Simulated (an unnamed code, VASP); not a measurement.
# Au12N (Au(111)) in two plane-wave programs, part 2 of 2

Aim: how closely do two programs agree when they are given the same cell, functional and k mesh?  The structure shown is the end of the VASP relaxation below.

VASP 6.6.1 and the unnamed code.

So far: The starting structure; VASP: relaxation, PBEsol.

### 3. The unnamed code: single point, PBEsol

Level of this step: the unnamed code beside VASP: Kohn-Sham DFT, plane waves, PBEsol (unnamed code).

The unnamed code runs on its default PAW (the set named soft_2) files.

The same cell, functional, mesh and smearing now go to the unnamed code, which takes its cutoff from its data sets.

The input, input.yaml:

```yaml
crystal:
  lattice:
    - [5.77193345, 0.0, 0.0]
    - [2.88596672, 4.998641, 0.0]
    - [0.0, 0.0, 19.71276393]
  atoms:
    - { symbol: Au, position: [0.16666667, 0.16666667, 0.38046415] }
    - { symbol: Au, position: [0.66666667, 0.16666667, 0.38046415] }
    - { symbol: Au, position: [0.16666667, 0.66666667, 0.38046415] }
    - { symbol: Au, position: [0.66666667, 0.66666667, 0.38046415] }
    - { symbol: Au, position: [0.84203259, 0.31852094, 0.50058765] }
    - { symbol: Au, position: [0.33944645, 0.31852094, 0.50058765] }
    - { symbol: Au, position: [0.8404963, 0.8190074, 0.50523415] }
    - { symbol: Au, position: [0.33910643, 0.82178714, 0.50091854] }
    - { symbol: Au, position: [0.00392109, 0.96997832, 0.62559526] }
    - { symbol: Au, position: [0.52610059, 0.96997832, 0.62559526] }
    - { symbol: Au, position: [0.0038255, 0.492349, 0.62535021] }
    - { symbol: Au, position: [0.51135394, 0.47729212, 0.61533935] }
    - { symbol: "N", position: [0.17773701, 0.14452597, 0.67736094] }
hamiltonian:
  xc: pbesol
  pseudopotentials: { kind: paw }
kpoints:
  mp_grid: { grid: [6, 6, 1] }
scf:
  occupations: { method: methfessel_paxton, width: 0.15 }
  n_extra_bands: 7
efield:
  axis: 3
  dipole_correction: true
  ramp_width: 0.04
output:
  forces: true
  eigenvalues: true
```

Run with:

```
$ dft run input.yaml --threads 4 --pin off --max-ram 9216MiB --backend cpu --events-out ev --progress --plain --runs-dir out
```

Numbers of over 12 decimals in the logs are rounded to 6 here.

Log:

```text
scf.n_extra_bands = 7 over 117 filled bands (N_el = 233.0): the run solves 124 bands
Engine: dft, aarch64-unknown-linux-gnu
Pseudopotentials: kind: paw
Pseudopotential: Au, paw, valence charge 19, recommended cutoff 420 eV (normal), Au.paw
Pseudopotential: N, paw, valence charge 5, recommended cutoff 420 eV (normal), N.paw
Functional definition: PBEsol
  exchange = pbesol_x
  correlation = pbesol_c
Crystal: 13 atoms, lattice volume = 568.749 Å³
Basis set: ecut = 420 eV, 11129 PW (Γ), exchange–correlation on 80×80×270 points (8 copies of the dense FFT grid, shifted against one another)
Bands: 124, of which v1, the nominal top of the filled ones, is band 117 counted from 1 (116 counted from 0)
Symmetry: 2 space group operations
Space group: Cm (ITA 8), of the structure as read, at distance tolerance 8.3e-5 Å
k-points: 13 of 36 (time reversal used)
Non-local potential: Au, projectors of the file, l = 0: 3, l = 1: 2, l = 2: 2, l = 3: 1
Non-local potential: N, projectors of the file, l = 0: 2, l = 1: 2, l = 2: 1
PAW form: soft (Blöchl's): semilocal exchange-correlation on the pseudo side does not see the compensation charge
PAW frozen core: Au, regenerated for the run's functional, and the local potential with it (the file was generated under x = pbe(κ = 0.804, μ = 0.219515), c = pbe(β = 0.066725))
PAW frozen core: N, regenerated for the run's functional, and the local potential with it (the file was generated under x = pbe(κ = 0.804, μ = 0.219515), c = pbe(β = 0.066725))
PAW one-centre angular grid: Au, 590 points (default); XC on 64 Gauss nodes
PAW one-centre angular grid: N, 110 points (default); XC on 64 Gauss nodes
Initial density: superposition of atomic densities (neutral atoms: chi_scale 0, normalization atom), corrected by the library's trained network
Initial wavefunctions: pseudopotential atomic-orbital guess
Functional: x = pbesol(κ = 0.804, μ = 0.123457), c = pbesol(β = 0.046)
SCF iter   1: F=—  HF=-156457.818797 eV  |F-HF|=—  |Δ(HF+E_count)|=         —  Δρ=5.61e-3  dr2=4.61e-1  ethr=1.77e-3  p=-0.098 e·Å  D=-3.13e-2 V/Å  ΔV_dip=0.62 eV  dr2_dipole=1.11e-1  V_vac-E_F(+/−)=5.44/4.82 eV  ⟨swp⟩=7.4  Hψ=7047  notcnv=0
efield: sawtooth ramp at fractional position 0.0089 (placed from the atoms, in the widest stretch of the axis that holds none; the zero of the levels goes with the place), width 0.0400; the density the first Hamiltonian is built on has a dipole p = -0.098 e·Å; the dipole correction subtracts the counter field D = -3.13e-2 V/Å, which shifts the + side's vacuum level by +0.62 eV against the − side's; the planar-averaged density in the ramp window peaks in size at 5.5e-5 e/Å³
preconditioner: auto → LDOS  [insulator: Δε(μ)=0.101 eV  Ē_g=5.872 eV  σ=0.150 eV  W_gap=0.53  n_scr=122 (ndim 8)  ℏωp=18.2 eV  f_vac=0.573  D(μ)=4.30/eV (n_scr^D=6)  ε∞_Penn≈10.6  β→1.0]
SCF iter   2: F=—  HF=-156457.807392 eV  |F-HF|=—  |Δ(HF+E_count)|=   1.14e-2  S|Δr|=    0.00e0  Δρ=5.23e-3  dr2=1.80e-1  ethr=1.98e-4  p=-0.087 e·Å  D=-2.77e-2 V/Å  ΔV_dip=0.55 eV  dr2_dipole=9.05e-7  V_vac-E_F(+/−)=5.84/5.29 eV  ⟨swp⟩=2.3  Hψ=3396  notcnv=0  defer=12
SCF iter   3: F=—  HF=-156457.761286 eV  |F-HF|=—  |Δ(HF+E_count)|=   4.61e-2  S|Δr|=    0.00e0  Δρ=8.76e-4  dr2=1.10e-2  ethr=7.71e-5  p=-0.087 e·Å  D=-2.76e-2 V/Å  ΔV_dip=0.54 eV  dr2_dipole=3.06e-3  V_vac-E_F(+/−)=5.75/5.20 eV  ⟨swp⟩=2.5  Hψ=3169  notcnv=0  defer=12
SCF iter   4: F=—  HF=-156457.760132 eV  |F-HF|=—  |Δ(HF+E_count)|=   1.15e-3  S|Δr|=    0.00e0  Δρ=2.46e-4  dr2=1.44e-3  ethr=4.71e-6  p=-0.082 e·Å  D=-2.62e-2 V/Å  ΔV_dip=0.52 eV  dr2_dipole=5.05e-4  V_vac-E_F(+/−)=5.77/5.26 eV  ⟨swp⟩=2.2  Hψ=2575  notcnv=0  defer=12
SCF iter   5: F=—  HF=-156457.760031 eV  |F-HF|=—  |Δ(HF+E_count)|=   1.01e-4  S|Δr|=    0.00e0  Δρ=1.18e-4  dr2=1.98e-4  ethr=6.16e-7  p=-0.080 e·Å  D=-2.53e-2 V/Å  ΔV_dip=0.50 eV  dr2_dipole=1.64e-5  V_vac-E_F(+/−)=5.78/5.28 eV  ⟨swp⟩=2.0  Hψ=2501  notcnv=0  defer=12
SCF iter   6: F=—  HF=-156457.760027 eV  |F-HF|=—  |Δ(HF+E_count)|=   3.57e-6  S|Δr|=    0.00e0  Δρ=4.65e-5  dr2=1.88e-5  ethr=8.49e-8  p=-0.079 e·Å  D=-2.51e-2 V/Å  ΔV_dip=0.50 eV  dr2_dipole=1.92e-6  V_vac-E_F(+/−)=5.77/5.28 eV  ⟨swp⟩=3.2  Hψ=3088  notcnv=0  defer=12
SCF iter   7: F=—  HF=-156457.760463 eV  |F-HF|=—  |Δ(HF+E_count)|=   4.35e-4  S|Δr|=    0.00e0  Δρ=1.58e-5  dr2=2.41e-6  ethr=8.06e-9  p=-0.078 e·Å  D=-2.49e-2 V/Å  ΔV_dip=0.49 eV  dr2_dipole=1.66e-8  V_vac-E_F(+/−)=5.77/5.28 eV  ⟨swp⟩=2.2  Hψ=2599  notcnv=0  defer=3
SCF iter   8: F=—  HF=-156457.760464 eV  |F-HF|=—  |Δ(HF+E_count)|=   1.20e-6  S|Δr|=    0.00e0  Δρ=6.62e-6  dr2=4.35e-7  ethr=1.03e-9  p=-0.078 e·Å  D=-2.49e-2 V/Å  ΔV_dip=0.49 eV  dr2_dipole=2.54e-10  V_vac-E_F(+/−)=5.77/5.28 eV  ⟨swp⟩=2.2  Hψ=2505  notcnv=0  defer=3
SCF iter   9: F=-156457.760464 eV  HF=-156457.760464 eV  |F-HF|=1.21e-7  |Δ(HF+E_count)|=   3.99e-7  S|Δr|=    0.00e0  Δρ=2.71e-6  dr2=6.41e-8  ethr=4.29e-11  p=-0.078 e·Å  D=-2.48e-2 V/Å  ΔV_dip=0.49 eV  dr2_dipole=3.68e-10  V_vac-E_F(+/−)=5.77/5.28 eV  ⟨swp⟩=11.8  Hψ=7369  notcnv=0
SCF 1 converged in 9 iterations: F = -156457.760464 eV  dr2 = 6.41e-8
  greatest PAW one-centre occupation: 1.001 electrons in one spin orbital (limit 2), on the Au atom at site 10 (counted from 0), in its partial waves of l = 0
SCF converged after 9 iterations
Stability not checked: this state was not tested for a lower state beside it, because cold or Methfessel-Paxton smearing, or corrected tetrahedra, fill the levels in a way that the test cannot read (fill_not_monotonic; see scf.lower_state_search)
Free energy (F): -156457.760464 eV
Harris-Foulkes:  -156457.760464 eV  (|F-HF|=1.21e-7)
Internal energy: -156457.763677 eV  (E = F + TS)
E sigma→0 (E₀):  -156457.761268 eV
Entropy (-TS):   0.003213 eV (0.247 meV/atom)
Fermi energy:    3.994141 eV
Dipole field:    D = -0.024834 V/Å  (p = -0.078057 e·Å, saw-weighted, corrected)
Work function:   Φ+ = 5.7720 eV   Φ− = 5.2825 eV
Levels:          The Fermi level and band energies are counted from a zero that moves with the ramp; work functions are not
--- Per-component energies (eV) ---
  E_band       = -6268.971339
  E_kinetic    = 7372.403297
  E_local      = -252541.865355  (includes V_loc(G=0)·N_el)
  E_nonlocal   = 977.184718
  E_hartree    = 122833.411540
  E_xc         = -2769.280575
  E_vxc        = -3358.653142  (∫ρ·V_xc dr)
  E_paw        = -114909.936402  (= ΣΔE_a)
  E_vpaw       = -4382.235789  (= ΣTr[D̂ρ^β])
  E_aug_tail   = 0.017057  (compensation charges beyond the density's cutoff)
  E_efield     = 0.000969  (sawtooth field / dipole correction)
  E_vefield    = -2.665914  (∫n·V_field dr)
  E_ewald      = 82576.559226
  E_core_change = 3.741848  (= ΣΔE_core)
  E_smearing   = 0.003213  (= −TS)
  E_closure    = -0.000000  (closes the sum)
  Σ components = -156457.760464   (vs F -156457.760464, Δ=0.00e0)
--- Forces (eV/Å), atoms counted from 1 ---
  atom   1  Au     0.00000000    -0.02026530    -0.02458299
  atom   2  Au     0.00000000    -0.07973750    -0.02727697
  atom   3  Au    -0.06606545     0.00164289    -0.00107462
  atom   4  Au     0.06606545     0.00164289    -0.00107462
  atom   5  Au     0.01712375     0.00880906     0.00347213
  atom   6  Au    -0.01712375     0.00880906     0.00347213
  atom   7  Au     0.00000000    -0.01054747    -0.00805667
  atom   8  Au    -0.00000000     0.00029548     0.01407823
  atom   9  Au     0.07132291     0.06051399     0.02622934
  atom  10  Au    -0.07132291     0.06051399     0.02622934
  atom  11  Au     0.00000000    -0.05148267     0.01862729
  atom  12  Au    -0.00000000     0.03128531     0.01864952
  atom  13  N      0.00000000    -0.01147847    -0.04864834
  max |Σ_I F_I| component: 4.38e-5 eV/Å
--- Band table (eV; the first three rows and the last of 13) ---
  k-point 0: bands = [... 113 lower, 3.3427, 3.3587, 4.2617, 4.2947, 4.4041, 4.7403, 5.1380, 5.1766, ... 3 higher]
  k-point 1: bands = [... 113 lower, 3.1998, 3.2736, 3.3026, 4.1752, 4.1760, 4.5233, 5.2678, 5.3389, ... 3 higher]
  k-point 2: bands = [... 113 lower, 3.1016, 3.2470, 3.6331, 4.0309, 4.2032, 4.4603, 5.2582, 5.7055, ... 3 higher]
  k-point 12: bands = [... 113 lower, 2.5697, 2.9313, 3.1349, 3.9354, 4.3344, 5.0018, 5.2659, 5.8857, ... 3 higher]
```

Wall time 21 s (4 threads of Arm Neoverse V2, shared host); peak memory 1.9 GiB.

In the SCF lines HF is the Harris–Foulkes energy and dr2 the Hartree energy of the density residual, in eV; the loop may stop once dr2 is under the threshold and the program's other checks hold. Hψ counts applications of the Hamiltonian.

### 4. Differences

Known differences besides the PAW data sets themselves: the data sets hold 233 valence electrons in the unnamed code (default PAW (the set named soft_2) files) and 137 in VASP; the cutoff is 420 eV in the unnamed code and 440 eV in VASP (PREC = Normal, projectors in real space); the unnamed code makes its cores anew for this functional, VASP keeps those of its PBE data sets. Total energies have different zeros and are not compared.

Forces on 10 of the 13 atoms, picked by the larger force of the two programs (eV/Å; atoms numbered as in POSCAR):

| atom | unnamed code x, y, z | VASP x, y, z |
| --- | --- | --- |
| Au1 | 0.000, -0.020, -0.025 | 0.000, -0.018, -0.006 |
| Au2 | 0.000, -0.080, -0.027 | 0.000, -0.078, -0.010 |
| Au3 | -0.066, 0.002, -0.001 | -0.066, 0.004, 0.016 |
| Au4 | 0.066, 0.002, -0.001 | 0.066, 0.004, 0.016 |
| Au5 | 0.017, 0.009, 0.003 | 0.016, 0.014, -0.009 |
| Au9 | 0.071, 0.061, 0.026 | 0.017, 0.019, 0.000 |
| Au10 | -0.071, 0.061, 0.026 | -0.017, 0.019, 0.000 |
| Au11 | 0.000, -0.051, 0.019 | 0.000, 0.012, 0.001 |
| Au12 | 0.000, 0.031, 0.019 | 0.000, 0.028, 0.011 |
| N13 | 0.000, -0.011, -0.049 | 0.000, -0.010, -0.008 |

The forces differ by 22 meV/Å r.m.s., which is 97.8 % of the r.m.s. force of 0.02 eV/Å (both taken over all components, held atoms included).

### 5. What moves the difference

The difference is large enough to ask for its cause, so further runs change the set-up of one program at a time, as the table lists.

| run | r.m.s. force difference (meV/Å) |
| --- | --- |
| as above | 22 |
| cores kept as stored, as VASP does, whose cores stay as stored | 21 |
| unnamed code's larger PAW set (cutoff 900 eV) | 22 |
| norm-conserving potentials (cutoff 1143 eV) | 14 |

Wall times of the further runs, in the table's order: the unnamed code 22 s, the unnamed code 90 s and the unnamed code 1.8 min, on 4 threads of Arm Neoverse V2, shared host.

### 6. Summary of results

```
r.m.s. force difference (single point, PBEsol) : 22 meV/Å
```

The r.m.s. force difference is 22 meV/Å (single point, PBEsol), beyond the 12 meV/Å picked in this series as the mark of a large difference. For single point, PBEsol: norm-conserving potentials (cutoff 1143 eV) cuts the r.m.s. force difference from 22 to 14 meV/Å; whether that points to the cause isn't shown, since only the unnamed code's side was varied. How closely two codes agree says nothing of how well the functional describes the real material.

[Lines on the potential files, build, host, timing and source positions are cut from VASP's logs without a mark.]

[Logs are printed without paths, hosts, clocks, repeated set-up lines and the standing remarks that a program may print on its own settings, such as how far it seeks lower states.]

[Hosts, paths, dates, database ids (printed as entryN), source tags and the programs' standing remarks are cut or masked in the printed files.]
